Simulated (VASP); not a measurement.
Consider the following.

```
PtTe2
1.0
    2.06552    -3.51639     0.00000
    2.06552     3.51639     0.00000
    0.00000     0.00000     5.12920
Te Pt
2 1
Cartesian
  2.06552   1.17213   1.30282
  2.06552  -1.17213   3.82639
  0.03635   0.00000   0.00000
```

These are PBE GGA, VASP's PBE PAW potentials (set 64) (plane waves; VASP 6.6.1) values and carry that method's errors. Run with 400 eV cut-off, 8×8×6 Γ-centred mesh, first-order Methfessel-Paxton smearing of 0.10 eV, potentials Te Pt.

Question: Give the stress tensor in GPa (positive for a compressed cell).

Answer: 
```
 1.70   0.00   0.00
 0.00   3.84  -0.58
 0.00  -0.58   3.97
```
The pressure is its mean diagonal, 3.17 GPa.

The compound is PtTe2 in the 1T layered structure. The cell was not relaxed at this level.
